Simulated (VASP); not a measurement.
Energy against volume of HgSe (zinc blende). Calculation: PBEsol GGA, VASP's PBE PAW potentials (set 64) (plane waves; VASP). Settings: 520 eV cut-off, 10×10×10 Γ-centred mesh, first-order Methfessel-Paxton smearing of 0.10 eV, potentials Hg Se.

| V (Å³/atom) | E (eV/atom) |
|---|---|
| 28.138 | -2.40063 |
| 29.009 | -2.40522 |
| 29.879 | -2.40141 |
| 30.749 | -2.39057 |

Problem. Fit these four points and predict the energy of the run at 27.268 Å³/atom.

Solution. A cubic in V^(−2/3), the third-order Birch-Murnaghan form, passes through the four points with V0 = 29.02 Å³/atom and B0 = 51 GPa, and gives -2.3860 eV/atom there. The run gave -2.3859 eV/atom, +0.1 meV/atom from the fit; all five points give B0 = 51 GPa.

The compound is HgSe in the zinc blende structure. It was relaxed first.
